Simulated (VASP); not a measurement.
OSZICAR of a VASP run on Cr (bcc, two-atom cell):

File OSZICAR:
```
       N       E                     dE             d eps       ncg     rms          rms(c)
DAV:   1     0.224011255365E+03    0.22401E+03   -0.14076E+04  2688   0.182E+03
DAV:   2    -0.158439374259E+02   -0.23986E+03   -0.23788E+03  2808   0.497E+02
DAV:   3    -0.237339919948E+02   -0.78901E+01   -0.77743E+01  3504   0.103E+02
DAV:   4    -0.238375899821E+02   -0.10360E+00   -0.10354E+00  3160   0.120E+01
DAV:   5    -0.238398672751E+02   -0.22773E-02   -0.22773E-02  3632   0.141E+00    0.221E+01
DAV:   6    -0.204789253349E+02    0.33609E+01   -0.17315E+01  2808   0.521E+01    0.238E+00
DAV:   7    -0.204310388072E+02    0.47887E-01   -0.21505E-01  2856   0.496E+00    0.147E+00
DAV:   8    -0.204039140970E+02    0.27125E-01   -0.24708E-02  3480   0.234E+00    0.223E-01
DAV:   9    -0.204035895315E+02    0.32457E-03   -0.25868E-03  3024   0.496E-01    0.901E-02
DAV:  10    -0.204035958617E+02   -0.63301E-05   -0.97178E-05  3608   0.103E-01    0.295E-02
DAV:  11    -0.204035890288E+02    0.68329E-05   -0.42973E-05  2864   0.849E-02    0.215E-03
DAV:  12    -0.204035906622E+02   -0.16335E-05   -0.54768E-07  1472   0.939E-03    0.170E-03
DAV:  13    -0.204035907181E+02   -0.55891E-07   -0.22485E-07  1360   0.632E-03
   1 F= -.16486609E+02 E0= -.16486624E+02  d E =-.164866E+02
       N       E                     dE             d eps       ncg     rms          rms(c)
DAV:   1    -0.229068843819E+02   -0.25033E+01   -0.69555E+01  2728   0.126E+02    0.195E+01
DAV:   2    -0.200245219058E+02    0.28824E+01   -0.13892E+01  2800   0.486E+01    0.342E+00
DAV:   3    -0.199582817529E+02    0.66240E-01   -0.29871E-01  2816   0.541E+00    0.251E+00
DAV:   4    -0.199334788248E+02    0.24803E-01   -0.65114E-02  2688   0.365E+00    0.412E-01
DAV:   5    -0.199323511281E+02    0.11277E-02   -0.12844E-02  2904   0.122E+00    0.128E-01
DAV:   6    -0.199323120585E+02    0.39070E-04   -0.57978E-04  3680   0.294E-01    0.138E-01
DAV:   7    -0.199321968072E+02    0.11525E-03   -0.58415E-04  2768   0.337E-01    0.212E-02
DAV:   8    -0.199321985127E+02   -0.17055E-05   -0.68950E-06  2856   0.290E-02    0.211E-02
DAV:   9    -0.199321969205E+02    0.15922E-05   -0.17948E-05  2800   0.529E-02    0.206E-03
DAV:  10    -0.199321969808E+02   -0.60300E-07   -0.13141E-07  1392   0.425E-03
   2 F= -.16373701E+02 E0= -.16373972E+02  d E =0.112908E+00
       N       E                     dE             d eps       ncg     rms          rms(c)
DAV:   1    -0.220030482499E+02   -0.20709E+01   -0.40817E+01  2784   0.103E+02    0.113E+01
DAV:   2    -0.203634439762E+02    0.16396E+01   -0.94177E+00  2840   0.352E+01    0.155E+00
DAV:   3    -0.203352046574E+02    0.28239E-01   -0.72795E-02  2832   0.284E+00    0.932E-01
DAV:   4    -0.203228256966E+02    0.12379E-01   -0.28790E-02  2880   0.215E+00    0.174E-01
DAV:   5    -0.203225540940E+02    0.27160E-03   -0.15236E-03  3416   0.496E-01    0.992E-02
DAV:   6    -0.203225604087E+02   -0.63147E-05   -0.10974E-04  3416   0.115E-01    0.477E-02
DAV:   7    -0.203225053763E+02    0.55032E-04   -0.23513E-05  3024   0.756E-02    0.806E-03
DAV:   8    -0.203225052346E+02    0.14172E-06   -0.32703E-07  1368   0.687E-03
   3 F= -.16503760E+02 E0= -.16503837E+02  d E =-.171513E-01
       N       E                     dE             d eps       ncg     rms          rms(c)
DAV:   1    -0.203183851638E+02    0.41202E-02   -0.11812E-02  2760   0.169E+00    0.219E-01
DAV:   2    -0.203178690514E+02    0.51611E-03   -0.31135E-03  2808   0.659E-01    0.353E-02
DAV:   3    -0.203178603768E+02    0.86746E-05   -0.28540E-05  2752   0.707E-02    0.204E-02
DAV:   4    -0.203178561223E+02    0.42545E-05   -0.96963E-06  2760   0.405E-02    0.402E-03
DAV:   5    -0.203178556641E+02    0.45825E-06   -0.18418E-06  1424   0.179E-02
   4 F= -.16503764E+02 E0= -.16503847E+02  d E =-.171559E-01
       N       E                     dE             d eps       ncg     rms          rms(c)
DAV:   1    -0.203200048788E+02   -0.21488E-02   -0.22482E-03  2760   0.737E-01    0.954E-02
DAV:   2    -0.203199044884E+02    0.10039E-03   -0.59959E-04  2808   0.289E-01    0.155E-02
DAV:   3    -0.203199027365E+02    0.17518E-05   -0.54770E-06  2576   0.310E-02    0.891E-03
DAV:   4    -0.203199021308E+02    0.60576E-06   -0.17835E-06  1904   0.177E-02
   5 F= -.16503771E+02 E0= -.16503851E+02  d E =-.171624E-01
```

Task: Which electronic solver shows in the log?

Result: It is blocked Davidson (ALGO = Normal, or the opening steps of other solvers). The INCAR had ALGO = Normal.

Task: How was spin treated?

Result: Without spin polarisation: there is no mag entry.

Task: Can the final energy be trusted as converged?

Result: The run converged. It stopped with EDIFF = 1E-6, NELM = 100, NSW = 40 and EDIFFG = -0.02 after 5 ionic steps (PBEsol GGA, plane waves, VASP's PBE PAW potentials (set 64)). Energy and stress use the plane-wave basis of the starting cell.

The crystal is bcc Cr in its two-atom cubic cell, run without magnetic order. This run relaxes it under an external pressure of 30 GPa. Symmetry was kept, so distortions that lower it aren't found. The run is not spin-polarised, so no magnetic state was tried.
